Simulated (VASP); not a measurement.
A (001) film of GaN (zinc blende) is held to a substrate: both in-plane axes are strained alike, while the normal axis and the ions relax (no surfaces; a periodic cell). The unstrained cell:

```
CELL_PARAMETERS angstrom
      3.17994     0.00000     0.00000
      0.00000     3.17994     0.00000
      0.00000     0.00000     4.49558
ATOMIC_POSITIONS crystal
  Ga 0.00000 0.00000 0.00000
  Ga 0.50000 0.50000 0.50000
  N  0.50000 0.00000 0.25000
  N  0.00000 0.50000 0.75000
```

Computed with PBEsol GGA, VASP's PBE PAW potentials (set 64) (plane waves; VASP). The films relaxed at 620 eV, and energies and bands are at 520 eV on a 7×7×5 Γ-centred mesh. The normal strain counts from the row without strain; gaps come from mesh and path in this cell's own zone, into which the crystal's zone is folded, and 0.00 means none. mBJ runs use the same cells.

```tsv
in-plane strain (%)	strain along the normal (%)	E over the lowest row (meV/atom)	gap, PBEsol (eV)	gap, mBJ (eV)	gap, mBJ with SOC (eV)
-3	+3.13	17.8	1.81	2.97	2.97
-2	?	?	?	?	?
-1	+1.06	1.9	1.76	2.94	2.94
+0	+0.00	0.0	?	?	?
+1	-1.06	1.7	1.61	2.79	2.80
+2	-2.24	6.9	1.49	2.69	2.69
+3	-3.40	15.2	1.39	2.58	2.58
```

Question: Complete the blanks.

Answer: 
- -2, strain along the normal (%): +2.08
- -2, E over the lowest row (meV/atom): 7.7
- -2, gap, PBEsol (eV): 1.79
- -2, gap, mBJ (eV): 2.96
- -2, gap, mBJ with SOC (eV): 2.96
- +0, gap, PBEsol (eV): 1.73
- +0, gap, mBJ (eV): 2.91
- +0, gap, mBJ with SOC (eV): 2.91

Runs of the series that failed, ran out of time, didn't relax or are held back are left out.

The compound is GaN in the zinc blende structure, a metastable form; wurtzite is the usual one.
